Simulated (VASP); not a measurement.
# RbSb2P2 (P4/mmm) in VASP: notebook, part 2 of 2

VASP 6.6.1. The steps go on from the part before.

## Step 3: Relaxation of cell and atoms, PBE

This run uses another cell than the first one, of 26.65 Å³/atom, 1.594 times its volume.

Input file INCAR:

```
PREC = Accurate
ENCUT = 600
EDIFF = 1E-6
ISMEAR = 0
SIGMA = 0.1
LREAL = F
LASPH = T
NELM = 60
ALGO = Fast
ISIF = 3
LWAVE = F
LCHARG = F
GGA = PE
IBRION = 2
NSW = 100
EDIFFG = -0.01
```

Input file KPOINTS:

```
regular mesh
0
Gamma
  8 8 8
```

Input file POSCAR:

```
RbSb2P2
1.0
    4.9203128271      0.0000000000      0.0000000000
    0.0000000000      4.9203128271      0.0000000000
    0.0000000000      0.0000000000      5.5033642594
Rb Sb P
1 2 2
Direct
    0.0000000000      0.0000000000      0.5000000000
    0.5000000000      0.0000000000      0.0000000000
    0.0000000000      0.5000000000      0.0000000000
    0.5000000000      0.5000000000      0.3009548355
    0.5000000000      0.5000000000      0.6990451645
```

Potentials or basis: VASP PAW PBE potentials, release 64 (Rb_sv, Sb, P).

Run with:

```bash
$ cat potpaw_PBE.64/Rb_sv/POTCAR potpaw_PBE.64/Sb/POTCAR potpaw_PBE.64/P/POTCAR > POTCAR
$ mpirun -np 1 vasp_std > vasp.out
```

Run time: 17 min. Hardware: 1 thread of Intel Xeon Platinum 8488C (Sapphire Rapids), shared host; peak memory 0.45 GiB.

The run converged. Its results:

| Item | Value |
| --- | --- |
| Free energy | -19.7832 eV |
| Relaxed volume | 26.86 Å³/atom |
| Relaxed cell | a = 4.903 Å, b = 4.903 Å, c = 5.586 Å, α = 90.00°, β = 90.00°, γ = 90.00° |
| Space group after relaxing (to 0.05 Å) | P4/mmm (No. 123) |
| Energy gained by relaxing | 1.3 meV/atom |
| Ionic steps | 6 |
| Pressure after relaxing | 0.0 GPa |
| Largest force after relaxing | 0.007 eV/Å |
| Band gap on the k mesh | none (metal or under the smearing width) |

Forces on the atoms (eV/Å):
```
Rb   0.000  0.000  0.000
Sb   0.000  0.000  0.000
Sb   0.000  0.000  0.000
P    0.000  0.000  0.007
P    0.000  0.000 -0.007
```

Stress tensor (GPa, compression positive):
```
-0.03  0.00  0.00
 0.00 -0.03  0.00
 0.00  0.00  0.05
```

The path:
```csv
step,energy change (eV),largest force (eV/Å),pressure (GPa),volume (Å³)
1,0.0000,0.1395,0.35,133.23
2,-0.0031,0.0849,-0.01,134.37
3,-0.0034,0.0610,-0.18,134.89
4,-0.0047,0.0094,-0.09,134.65
5,-0.0054,0.0549,0.02,134.37
6,-0.0063,0.0072,0.00,134.29
```

Final structure:
```xyz
5
Lattice="4.9034 0.0000 0.0000 0.0000 4.9034 0.0000 0.0000 0.0000 5.5856" Properties=species:S:1:pos:R:3 pbc="T T T"
Rb    4.9034    4.9034    2.7928
Sb    2.4517    4.9034    5.5856
Sb    4.9034    2.4517    5.5856
P     2.4517    2.4517    1.7035
P     2.4517    2.4517    3.8821
```

Levels at points of the mesh, in eV from the Fermi level:
| k point | band 11 | band 12 | band 13 | band 14 | band 15 | band 16 | band 17 | band 18 |
| --- | --- | --- | --- | --- | --- | --- | --- | --- |
| (0.00, 0.00, 0.00) | -3.34 | -0.64 | -0.64 | -0.50 | -0.50 | -0.21 | 0.06 | 2.16 |
| (0.50, 0.00, 0.00) | -3.00 | -2.34 | -1.09 | -1.09 | -0.44 | -0.32 | 0.67 | 2.18 |
| (0.50, 0.50, 0.00) | -3.23 | -3.23 | -1.93 | -1.93 | 2.28 | 2.38 | 3.15 | 3.97 |
| (0.00, 0.00, 0.50) | -3.93 | -2.74 | -2.74 | -1.11 | -0.21 | 0.68 | 0.68 | 1.21 |
| (0.50, 0.00, 0.50) | -3.40 | -2.97 | -1.34 | -0.71 | -0.39 | 0.04 | 0.89 | 1.47 |
| (0.50, 0.50, 0.50) | -3.64 | -2.81 | -1.21 | 0.95 | 0.95 | 1.79 | 1.79 | 2.42 |

Spin-orbit coupling is left out, which matters for the levels of Sb.

## Step 4: Single point, PBE

Input file INCAR:

```
SYSTEM = RbSb2P2
PREC = Accurate
ENCUT = 520
EDIFF = 1E-7
ISMEAR = 0
SIGMA = 0.1
LREAL = .False.
LASPH = .True.
NELM = 100
ALGO = Fast
ISIF = 2
LWAVE = .False.
LCHARG = .False.
GGA = PE
NBANDS = 22
```

Input file KPOINTS:

```
Automatic mesh
0
Gamma
  4 4 4
  0 0 0
```

Input file POSCAR:

```
RbSb2P2
1.0
    4.2805720000      0.0000000000      0.0000000000
    0.0000000000      4.2805720000      0.0000000000
    0.0000000000      0.0000000000      4.5619368800
Rb Sb P
1 2 2
Direct
    0.0000000000      0.0000000000      0.5000000000
    0.5000000000      0.0000000000      0.0000000000
    0.0000000000      0.5000000000      0.0000000000
    0.5000000000      0.5000000000      0.2588743500
    0.5000000000      0.5000000000      0.7411256500
```

Run with:

```bash
$ cat potpaw_PBE.64/Rb_sv/POTCAR potpaw_PBE.64/Sb/POTCAR potpaw_PBE.64/P/POTCAR > POTCAR
$ mpirun -np 1 vasp_std > vasp.out
```

Run time: 53 s. Hardware: 1 thread of Intel Xeon Platinum 8488C (Sapphire Rapids), shared host; peak memory 0.2 GiB.

It converged, with:

```yaml
Free_energy: -13.4700 eV
Pressure: 59.6 GPa
Largest_force: 3.382 eV/Å
Band_gap_on_the_k_mesh: none (metal or under the smearing width)
```

Forces on the atoms (eV/Å):
```
Rb   0.000  0.000  0.000
Sb   0.000  0.000  0.000
Sb   0.000  0.000  0.000
P    0.000  0.000  3.382
P    0.000  0.000 -3.382
```

Stress tensor (GPa, compression positive):
```
58.46  0.00  0.00
 0.00 58.46  0.00
 0.00  0.00 61.88
```

Levels at points of the mesh, in eV from the Fermi level:
| k point | band 12 | band 13 | band 14 | band 15 | band 16 | band 17 |
| --- | --- | --- | --- | --- | --- | --- |
| (0.00, 0.00, 0.00) | -1.65 | -1.65 | -0.78 | -0.14 | -0.14 | 2.23 |
| (0.50, 0.00, 0.00) | -3.01 | -2.10 | -1.26 | -0.23 | 0.00 | 1.08 |
| (0.50, 0.50, 0.00) | -5.49 | -0.53 | -0.53 | 1.80 | 2.62 | 4.26 |
| (0.00, 0.00, 0.50) | -3.38 | -3.38 | -3.10 | -0.37 | 0.07 | 0.07 |
| (0.50, 0.00, 0.50) | -3.18 | -2.85 | -0.73 | -0.49 | 0.88 | 2.24 |
| (0.50, 0.50, 0.50) | -1.19 | -0.34 | 2.20 | 2.38 | 2.63 | 2.63 |

Caveat: the k mesh is coarse (spacing up to 0.37 Å⁻¹), so the values aren't converged; the pressure on the cell as given is tens of GPa; forces of over 1 eV/Å show positions far from the minimum, so gaps and moduli don't describe the material at rest. Spin-orbit coupling is left out, which matters for the levels of Sb.

## Step 5: Single point, PBE

This run uses another cell than the first one, of 26.65 Å³/atom, 1.594 times its volume.

Input file INCAR:

```
SYSTEM = RbSb2P2
ALGO = Fast
EDIFF = 1E-7
ENCUT = 520
GGA = PE
ISIF = 2
ISMEAR = 0
LASPH = .True.
LCHARG = .False.
LREAL = .False.
LWAVE = .False.
NBANDS = 22
NELM = 60
PREC = Accurate
SIGMA = 0.1
```

Input file KPOINTS:

```
k-points
0
Gamma
  4 4 4
  0 0 0
```

Input file POSCAR:

```
RbSb2P2
1.0
    4.9203128271      0.0000000000      0.0000000000
    0.0000000000      4.9203128271      0.0000000000
    0.0000000000      0.0000000000      5.5033642594
Rb Sb P
1 2 2
Direct
    0.0000000000      0.0000000000      0.5000000000
    0.5000000000      0.0000000000      0.0000000000
    0.0000000000      0.5000000000      0.0000000000
    0.5000000000      0.5000000000      0.3009548355
    0.5000000000      0.5000000000      0.6990451645
```

Run with:

```bash
$ cat potpaw_PBE.64/Rb_sv/POTCAR potpaw_PBE.64/Sb/POTCAR potpaw_PBE.64/P/POTCAR > POTCAR
$ mpirun -np 1 vasp_std > vasp.out
```

Run time: 1.8 min. Hardware: 1 thread of Intel Xeon Platinum 8488C (Sapphire Rapids), shared host; peak memory 0.26 GiB.

Results (log left out):

| Item | Value |
| --- | --- |
| Free energy | -19.8335 eV |
| Pressure | 0.0 GPa |
| Largest force | 0.043 eV/Å |
| Band gap on the k mesh | none (metal or under the smearing width) |

Forces in eV/Å, atoms in the order of the input:
```
Rb   0.000  0.000  0.000
Sb   0.000  0.000  0.000
Sb   0.000  0.000  0.000
P    0.000  0.000  0.043
P    0.000  0.000 -0.043
```

Stress tensor (GPa, compression positive):
```
 0.10  0.00  0.00
 0.00  0.10  0.00
 0.00  0.00 -0.14
```

Levels at points of the mesh, in eV from the Fermi level:
```
           k point  band 11  band 12  band 13  band 14  band 15  band 16  band 17  band 18
(0.00, 0.00, 0.00)    -3.20    -0.37    -0.37    -0.14    -0.14     0.04     0.40     2.43
(0.50, 0.00, 0.00)    -2.73    -1.97    -0.82    -0.81    -0.18    -0.05     1.06     2.45
(0.50, 0.50, 0.00)    -2.96    -2.96    -1.58    -1.58     2.40     2.71     3.34     4.24
(0.00, 0.00, 0.50)    -3.54    -2.47    -2.47    -0.91     0.06     0.90     0.90     1.40
(0.50, 0.00, 0.50)    -3.01    -2.69    -1.08    -0.41    -0.07     0.28     1.19     1.87
(0.50, 0.50, 0.50)    -3.29    -2.40    -0.77     1.27     1.27     2.17     2.17     2.54
```

## Step 6: Overview

```csv
task,cell,k mesh,cutoff (eV),mesh quality,gap on the mesh (eV),pressure (GPa),relaxed volume (Å³/atom),largest force (eV/Å)
relaxation of cell and atoms,relaxed,4 × 4 × 4,600,coarse,none,-0.1,26.71,0.01
relaxation of cell and atoms,relaxed,8 × 8 × 8,600,not flagged,none,0.0,26.86,0.01
single point,"P4/mmm, 16.72 Å³/atom",4 × 4 × 4,520,coarse,none,59.6,-,3.38
single point,"P4/mmm, 26.65 Å³/atom",4 × 4 × 4,520,not flagged,none,0.0,-,0.04
```

Alike in all rows: level PBE; potentials or basis VASP PAW PBE potentials, release 64 (Rb_sv, Sb, P); no spin polarisation; smearing gaussian 0.1 eV.

Caveats: some runs use coarse meshes; the volume moved by over 15 % at a fixed basis, so the end points are rough (some runs); the pressure on the cell as given is tens of GPa (some runs); forces of over 1 eV/Å show positions far from the minimum, so gaps and moduli don't describe the material at rest (some runs).

Absolute energies hang on the potentials; compare differences alone.
